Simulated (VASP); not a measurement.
# Si (a cell with a defect) in VASP: further runs

Si (a cell with a defect) is run at these levels: PBE+D3(BJ); tasks: single point.

All numbers are computed with VASP 6.6.1; they aren't measurements. Logs are shortened: lines on timing, memory, paths and dates and some standing lists are left out, and cuts for length are marked.

## Step 1: The cell of the first run

The cell holds a defect, 17 atoms: a = 7.679 Å, b = 7.679 Å, c = 7.679 Å, α = 60.00°, β = 60.00°, γ = 60.00°.

## Step 2: Single point, PBE+D3(BJ)

Contents of INCAR:

```
SYSTEM = Si
ALGO = Normal ; EDIFF = 1E-7
ENCUT = 520 ; GGA = PE
ISIF = 2 ; ISMEAR = -1
IVDW = 12 ; LASPH = .True.
LCHARG = .False. ; LREAL = Auto
LWAVE = .False. ; NBANDS = 48
NELM = 80 ; PREC = Accurate
SIGMA = 0.05
```

Contents of KPOINTS:

```
k-points
0
Gamma
  2 2 2
  0 0 0
```

Contents of POSCAR:

```
Si
1.0
    0.0000000000      5.4300000000      5.4300000000
    5.4300000000      0.0000000000      5.4300000000
    5.4300000000      5.4300000000      0.0000000000
Si
17
Direct
   -0.0037167587      0.0130125230     -0.0054375691
    0.1165037753      0.1241748619      0.1345686004
   -0.0162845304      0.0048180479      0.5060860037
    0.1162878453      0.1501465930      0.6174342541
   -0.0037017495      0.4955573665     -0.0054514733
    0.1432907919      0.6425707182      0.0709769797
    0.0181608656      0.5174846225      0.4463258748
    0.1163180479      0.6155355433      0.6174425414
    0.4901515654     -0.0105657459      0.0304141805
    0.6248935543      0.1241793738      0.1345714549
    0.5055207182      0.0048172192      0.5060805709
    0.6149025783      0.1141554328      0.6561677716
    0.5137290976      0.4955650092     -0.0054583794
    0.6249067219      0.6157768877      0.1345461326
    0.5055366483      0.4829712707      0.5060963168
    0.6508291897      0.6155588398      0.6174273481
    0.2768547882      0.7762096685      0.6701925414
```

Potentials or basis: VASP PAW PBE potentials, release 64 (Si).

Launch:

```sh
$ cat potpaw_PBE.64/Si/POTCAR > POTCAR
$ mpirun -np 1 vasp_std > vasp.out
```

OUTCAR:

```text
SYSTEM = Si
   EDIFF = 1E-7
   ENCUT = 520
   GGA = PE
   ISIF = 2
   ISMEAR = -1
   IVDW = 12
   LASPH = .True.
   LREAL = Auto
   NELM = 80
   PREC = Accurate
 IVDW          = 12

 ion  position               nearest neighbor table
   1  0.996  0.013  0.995-   2 2.33  10 2.33   6 2.34   4 2.37  17 3.07
   2  0.117  0.124  0.135-   3 2.33   5 2.33   1 2.33   9 2.35
   3  0.984  0.005  0.506-  12 2.32   2 2.33   4 2.44   8 2.44  17 2.53
   4  0.116  0.150  0.617-   7 2.33   1 2.37  17 2.39  11 2.44   3 2.44
   5  0.996  0.496  0.995-   2 2.33  14 2.33   6 2.34   8 2.37  17 3.07
   6  0.143  0.643  0.071-   5 2.34  13 2.34   1 2.34   7 2.35  17 2.51
   7  0.018  0.517  0.446-   8 2.33  16 2.33   4 2.33   6 2.35
   8  0.116  0.616  0.617-   7 2.33   5 2.37  17 2.39  15 2.44   3 2.44
   9  0.490  0.989  0.030-  12 2.35  10 2.35   2 2.35  14 2.35
  10  0.625  0.124  0.135-  11 2.33  13 2.33   1 2.33   9 2.35
  11  0.506  0.005  0.506-  12 2.32  10 2.33   4 2.44  16 2.44  17 2.53
  12  0.615  0.114  0.656-  11 2.32   3 2.32  15 2.32   9 2.35
  13  0.514  0.496  0.995-  10 2.33  14 2.33   6 2.34  16 2.37  17 3.07
  14  0.625  0.616  0.135-  15 2.33   5 2.33  13 2.33   9 2.35
  15  0.506  0.483  0.506-  12 2.32  14 2.33  16 2.44   8 2.44  17 2.53
  16  0.651  0.616  0.617-   7 2.33  13 2.37  17 2.39  15 2.44  11 2.44
  17  0.277  0.776  0.670-   4 2.39   8 2.39  16 2.39   6 2.51   3 2.53  11 2.53  15 2.53   1 3.07
                             5 3.07  13 3.07

  LATTYP: Found a face centered cubic cell.
 ALAT       =    10.8600000000

  Lattice vectors:

 A1 = (   0.0000000000,   5.4300000000,   5.4300000000)
 A2 = (   5.4300000000,   0.0000000000,   5.4300000000)
 A3 = (   5.4300000000,   5.4300000000,   0.0000000000)

Analysis of symmetry for initial positions (statically):
=====================================================================
 Subroutine PRICEL returns:
 Original cell was already a primitive cell.

 Routine SETGRP: Setting up the symmetry group for a
 face centered cubic supercell.

 Subroutine GETGRP returns: Found  1 space group operations
 (whereof  1 operations were pure point group operations)
 out of a pool of 48 trial point group operations.

The static configuration has the point symmetry C_1 .

Analysis of symmetry for dynamics (positions and initial velocities):
=====================================================================
 Subroutine PRICEL returns:
 Original cell was already a primitive cell.

 Routine SETGRP: Setting up the symmetry group for a
 face centered cubic supercell.

 Subroutine GETGRP returns: Found  1 space group operations
 (whereof  1 operations were pure point group operations)
[... 124 lines left out ...]
   TEBEG  =    0.0;   TEEND  =   0.0 temperature during run
   PSTRESS=    0.0 pullay stress
   NELECT =      68.0000    total number of electrons
   NUPDOWN=      -1.0000    fix difference up-down
   EMIN   =  10.00;   EMAX   =-10.00  energy-range for DOS
   EFERMI =   0.00;   METHOD = LEGACY
   ISMEAR =    -1;   SIGMA  =   0.05  broadening in eV -4-tet -1-fermi 0-gaus
   EFERMI_NEDOS =   21; number of points for ismear=-14 and -15
   IALGO  =     38    algorithm
   IMIX   =      4    mixing-type and parameters
     AMIX     =   0.40;   BMIX     =  1.00
     AMIX_MAG =   1.60;   BMIX_MAG =  1.00
  volume/ion in A,a.u.               =      18.84       127.11
  Fermi-wavevector in a.u.,A,eV,Ry     =   0.976715  1.845724 12.979587  0.953973
  Thomas-Fermi vector in A             =   2.107356
   LORBIT       =      0    0 simple, 1 ext, 2 COOP (PROOUT), +10 PAW based schemes
   GGA     = PE    functional components
   LHFCALC =     F    Hartree Fock is set to
   AEXX    =    0.0000 exact exchange contribution
   IVDW    =    12    specifies the selected vdW correction
   LEPSILON=     F    determine dielectric tensor
   LRPA    =     F    only Hartree local field effects (RPA)
 non-spin polarized calculation
  energy-cutoff  :      520.00
  volume of cell :      320.21
 maximum number of plane-waves:      8646
 NGX is ok and might be reduce to    60
   NGX = 29   NGY = 29   NGZ = 29

 number of electron      68.0000000 magnetization

 Free energy of the ion-electron system (eV)
  ---------------------------------------------------
  ext. energy  EPLUGINS =         0.00000000
  ---------------------------------------------------
  free energy    TOTEN  =       -87.79119681 eV

  energy without entropy =      -87.73142174  energy(sigma->0) =      -87.76130928

 E-fermi :   6.8473     XC(G=0):  -9.6884

 val. band max:        6.7741369848   @ k =   0.0000   0.0000   0.0000
 cond. band min:       6.8567684889   @ k =   0.0000   0.5000   0.5000
 fundamental gap:      0.0826315041
 Fermi energy:         6.8473012049

 k-point     1 :       0.0000    0.0000    0.0000
  band No.  band energies     occupation
      1      -6.2766      2.00000
      2      -3.8424      2.00000
      3      -3.6268      2.00000
      4      -3.6267      2.00000
      5      -3.4705      2.00000
      6      -2.6949      2.00000
[... 381 lines left out ...]
     45      10.1741      0.00000
     46      10.4105      0.00000
 [bands above 46 left out]

------------------------ aborting loop because EDIFF is reached ----------------------------------------

 Edisp (eV)   -5.64498

 E8    (eV) :    -2.3353

  FORCE on cell =-STRESS in cart. coord.  units (eV):
  Direction    XX          YY          ZZ          XY          YZ          ZX
  --------------------------------------------------------------------------------------
  -------------------------------------------------------------------------------------
  Total       3.67440     3.67568     3.67619    -0.75562     0.76032     0.75649
  in kB      18.38519    18.39155    18.39413    -3.78080     3.80431     3.78518
  external pressure =       18.39 kB  Pullay stress =        0.00 kB

 VOLUME and BASIS-vectors are now :
 -----------------------------------------------------------------------------
  energy-cutoff  :      520.00
  volume of cell :      320.21
      direct lattice vectors                 reciprocal lattice vectors
     0.000000000  5.430000000  5.430000000    -0.092081031  0.092081031  0.092081031
     5.430000000  0.000000000  5.430000000     0.092081031 -0.092081031  0.092081031
     5.430000000  5.430000000  0.000000000     0.092081031  0.092081031 -0.092081031

 POSITION                                       TOTAL-FORCE (eV/Angst)
 -----------------------------------------------------------------------------------
      5.47113     10.81029      5.48048        -0.030928      0.005841     -0.005531
      1.40498      1.36332      1.30688        -0.033098     -0.018361      0.032421
      2.77421      8.08962      5.36774        -0.036280      0.002033      0.036541
      4.16796      3.98411      1.44674        -0.095826     -0.013775      0.013100
      8.09128     10.81030      8.10078         0.005720      0.005915      0.030323
      3.87456      1.16347      4.26723         0.093319      0.093525     -0.093721
[... 9 lines left out ...]
      6.69512      6.88663      6.87649        -0.012285     -0.095924      0.012756
      7.85396      5.14247      5.71814         0.239730      0.240732     -0.240467
 -----------------------------------------------------------------------------------
    total drift:                               -0.005872     -0.004705      0.002621

  FREE ENERGIE OF THE ION-ELECTRON SYSTEM (eV)
  ---------------------------------------------------
  free  energy   TOTEN  =       -93.4361759254 eV

  energy  without entropy=      -93.3764008524  energy(sigma->0) =      -93.40628839
```

OSZICAR:

```text
N       E                     dE             d eps       ncg     rms          rms(c)
DAV:   1     0.163983784677E+03    0.16398E+03   -0.26104E+04   768   0.117E+03
DAV:   2    -0.741823222893E+02   -0.23817E+03   -0.22469E+03   928   0.171E+02
DAV:   3    -0.890576742657E+02   -0.14875E+02   -0.14439E+02   976   0.376E+01
DAV:   4    -0.893932054508E+02   -0.33553E+00   -0.33431E+00   944   0.686E+00
DAV:   5    -0.894016638984E+02   -0.84584E-02   -0.84522E-02   968   0.104E+00    0.145E+01
DAV:   6    -0.882372526802E+02    0.11644E+01   -0.90637E-01   912   0.291E+00    0.882E+00
DAV:   7    -0.877832732737E+02    0.45398E+00   -0.11990E+00   904   0.323E+00    0.928E-01
DAV:   8    -0.877889395184E+02   -0.56662E-02   -0.66570E-02   896   0.926E-01    0.452E-01
DAV:   9    -0.877901876060E+02   -0.12481E-02   -0.65128E-03   912   0.276E-01    0.212E-01
DAV:  10    -0.877909431252E+02   -0.75552E-03   -0.98179E-04   896   0.109E-01    0.940E-02
DAV:  11    -0.877911781496E+02   -0.23502E-03   -0.26394E-04   904   0.618E-02    0.290E-02
DAV:  12    -0.877911938631E+02   -0.15713E-04   -0.19542E-05   944   0.164E-02    0.896E-03
DAV:  13    -0.877911965033E+02   -0.26402E-05   -0.45082E-06   912   0.775E-03    0.262E-03
DAV:  14    -0.877911967983E+02   -0.29505E-06   -0.20504E-07   752   0.171E-03    0.904E-04
DAV:  15    -0.877911968144E+02   -0.16099E-07   -0.92587E-08   656   0.119E-03
   1 F= -.93436176E+02 E0= -.93406288E+02  d E =-.597751E-01
```

stdout:

```text
POSCAR found type information on POSCAR Si
 POSCAR found :  1 types and      17 ions
 scaLAPACK will be used
 LDA part: xc-table for (Slater+PW92), standard interpolation
 POSCAR, INCAR and KPOINTS ok, starting setup
 FFT: planning ... GRIDC
 FFT: planning ... GRID_SOFT
 FFT: planning ... GRID
 WAVECAR not read
 entering main loop
```

Run time: 2.2 min. Hardware: 1 thread of Intel Xeon 6975P-C (Granite Rapids), shared host; peak memory 0.46 GiB.

What came out:

```yaml
Free_energy: -93.4362 eV
Pressure: 1.8 GPa
Largest_force: 0.416 eV/Å
Band_gap_on_the_k_mesh: zero (band 34 reaches 6.86 eV, above the bottom of band 35 at 6.77 eV)
Dispersion_energy_per_atom: -0.332 eV
```

Forces in eV/Å, atoms in the order of the input:
```
Si  -0.031  0.006 -0.006
Si  -0.033 -0.018  0.032
Si  -0.036  0.002  0.037
Si  -0.096 -0.014  0.013
Si   0.006  0.006  0.030
Si   0.093  0.094 -0.094
Si   0.051  0.051 -0.051
Si  -0.012 -0.013  0.097
Si  -0.059 -0.059  0.059
Si  -0.033 -0.033  0.019
Si  -0.035 -0.036 -0.002
Si  -0.030 -0.031  0.032
Si   0.006 -0.031 -0.006
Si  -0.017 -0.032  0.032
Si   0.000 -0.036  0.036
Si  -0.012 -0.096  0.013
Si   0.240  0.241 -0.240
```

Levels at points of the mesh, in eV from the Fermi level:
| k point | band 30 | band 31 | band 32 | band 33 | band 34 | band 35 | band 36 | band 37 | band 38 | band 39 |
| --- | --- | --- | --- | --- | --- | --- | --- | --- | --- | --- |
| (0.00, 0.00, 0.00) | -1.59 | -0.91 | -0.75 | -0.75 | -0.51 | -0.07 | -0.07 | 0.16 | 0.16 | 0.57 |
| (0.50, 0.00, 0.00) | -1.52 | -1.44 | -1.41 | -1.08 | -0.13 | 0.15 | 0.78 | 0.87 | 0.94 | 1.31 |
| (0.00, 0.50, 0.00) | -1.52 | -1.44 | -1.41 | -1.08 | -0.13 | 0.15 | 0.78 | 0.87 | 0.94 | 1.31 |
| (0.00, 0.00, 0.50) | -1.50 | -1.50 | -1.35 | -1.35 | -0.32 | 0.41 | 0.41 | 1.14 | 1.14 | 1.21 |
| (0.50, 0.50, 0.50) | -1.52 | -1.44 | -1.41 | -1.08 | -0.13 | 0.15 | 0.78 | 0.87 | 0.94 | 1.31 |
| (0.50, 0.50, 0.00) | -2.01 | -1.95 | -1.79 | -0.85 | 0.01 | 0.48 | 1.19 | 1.32 | 1.33 | 1.91 |
| (0.00, 0.50, 0.50) | -2.01 | -1.95 | -1.79 | -0.85 | 0.01 | 0.48 | 1.19 | 1.32 | 1.33 | 1.91 |
| (0.50, 0.00, 0.50) | -2.01 | -1.95 | -1.79 | -0.85 | 0.01 | 0.48 | 1.19 | 1.32 | 1.33 | 1.91 |

Caveat: the k points lie up to 0.50 Å⁻¹ apart.

[end of part 1 of 2]
